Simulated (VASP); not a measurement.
Set up this calculation in VASP 6.6.1, as the native input.

- Task: relaxation of cell and atoms
- Functional: PBE
- Potentials or basis: VASP PAW PBE potentials, release 64 (Ti_sv, Br, F)
- Cutoff: 520 eV
- k mesh: 4 × 4 × 4
- Occupations: gaussian, width 0.15 eV
- Spin: no spin polarisation
- Further INCAR settings: PREC = Normal; ALGO = Fast; EDIFF = 0.0001; IBRION = 2; EDIFFG = -0.08; NSW = 24; ISIF = 3

The structure of TiBrF3 lies in POSCAR:

```
TiBrF3
1.0
    4.1421144500      0.0000000000      0.0000000000
    0.0000000000      4.1516135100      0.0000000000
    0.0000000000      0.0000000000      4.1444466500
Ti Br F
1 1 3
Direct
    0.0000000000      0.5000000000      0.5012694600
    0.5000000000      0.0000000000      0.0040318300
    0.5000000000      0.5000000000      0.5023189800
    0.0000000000      0.0000000000      0.5007854700
    0.0000000000      0.5000000000      0.0015882900
```

The cell was built by a generator and needn't be a form met in nature.

These files were run (other wordings do the same):

INCAR

```
PREC     = Normal         # precision mode
ENCUT    = 520            # plane-wave cutoff, eV
EDIFF    = 1E-4           # SCF threshold, eV
ISMEAR   = 0              # smearing method
SIGMA    = 0.15           # smearing width, eV
LREAL    = F              # projectors in reciprocal space
LASPH    = T              # aspherical terms in the spheres
NELM     = 60             # most SCF steps
ALGO     = Fast           # electronic algorithm
ISIF     = 3              # what is computed and relaxed
LWAVE    = F              # write WAVECAR
LCHARG   = F              # write CHGCAR
GGA      = PE             # functional
IBRION   = 2              # ionic algorithm
NSW      = 24             # ionic steps
EDIFFG   = -0.08          # ionic threshold
```

KPOINTS

```
Automatic mesh
0
Gamma
  4 4 4
```

Potentials or basis: VASP PAW PBE potentials, release 64 (Ti_sv, Br, F).

Command:

```sh
$ cat potpaw_PBE.64/Ti_sv/POTCAR potpaw_PBE.64/Br/POTCAR potpaw_PBE.64/F/POTCAR > POTCAR
$ mpirun -np 1 vasp_std > vasp.out
```

It gave:

The relaxed volume is 13.68 Å³/atom. The relaxed cell is a = 4.087 Å, b = 4.094 Å, c = 4.089 Å, α = 90.00°, β = 90.00°, γ = 90.00°, the space group after relaxing (to 0.05 Å) is Pm-3m (No. 221) and the energy gained by relaxing is 7.6 meV/atom. The ionic steps are 3. The pressure after relaxing is 0.8 GPa, the largest force after relaxing is 0.040 eV/Å and the band gap on the k mesh is none (metal or under the smearing width).

Caveat: the k mesh is coarse (spacing up to 0.38 Å⁻¹), so the values aren't converged; semilocal functionals often make such compounds metallic where correlation or magnetic order opens a gap, which also shifts bond lengths; the relaxation stopped at a loose force limit of 0.08 eV/Å, so its end isn't a converged minimum.

It took 44 s on 1 thread of AMD EPYC 9R14 (Zen 4), on a shared host, peak memory 0.14 GiB.
